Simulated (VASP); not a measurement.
VASP runs on HgTe (zinc blende) share one base input (LDA (Ceperley-Alder, Perdew-Zunger), plane waves, VASP's LDA PAW potentials (set 64)) and change the settings named in each case.

**INCAR**
```
SYSTEM=HgTe
PREC=Accurate; ENCUT=550; LREAL=F
LASPH=T
EDIFF=1E-7; NELM=100; ALGO=Normal
LMAXMIX=6
ISMEAR=0; SIGMA=0.05
ISIF=2
LWAVE=F; LCHARG=F
```

### KPOINTS
```
Automatic mesh
0
Gamma
6 6 6
0 0 0
```

POSCAR:
```
HgTe
4.567910
  0.0000000000   0.7071067512   0.7071067512
  0.7071067512   0.0000000000   0.7071067512
  0.7071067512   0.7071067512   0.0000000000
Hg Te
1 1
direct
  0.0000000000   0.0000000000   0.0000000000
  0.2500000000   0.2500000000   0.2500000000
```

POTCAR, in this order: Hg Te (LDA.64 set). Program: vasp_std.

```json
[
 {"change": "base run", "P (GPa)": "-0.22", "electronic steps": "13"},
 {"change": "LOPTICS = .TRUE., NBANDS = 10, NEDOS = 601", "P (GPa)": "-0.22", "electronic steps": "13"},
 {"change": "LOPTICS = .TRUE., NBANDS = 11, NEDOS = 601", "P (GPa)": "-0.22", "electronic steps": "13"},
 {"change": "LOPTICS = .TRUE., NBANDS = 13, NEDOS = 601", "P (GPa)": "-0.22", "electronic steps": "13"},
 {"change": "LOPTICS = .TRUE., NBANDS = 17, NEDOS = 601", "P (GPa)": "-0.22", "electronic steps": "13"},
 {"change": "LOPTICS = .TRUE., NBANDS = 25, NEDOS = 601", "P (GPa)": "-0.21", "electronic steps": "13"},
 {"change": "LOPTICS = .TRUE., NBANDS = 41, NEDOS = 601", "P (GPa)": "-0.21", "electronic steps": "12"},
 {"change": "LOPTICS = .TRUE., NBANDS = 73, NEDOS = 601", "P (GPa)": "-0.21", "electronic steps": "12"},
 {"change": "LOPTICS = .TRUE., NBANDS = 137, NEDOS = 601", "P (GPa)": "-0.21", "electronic steps": "12"}
]
```

The compound is HgTe in the zinc blende structure. The cell was not relaxed at this level.
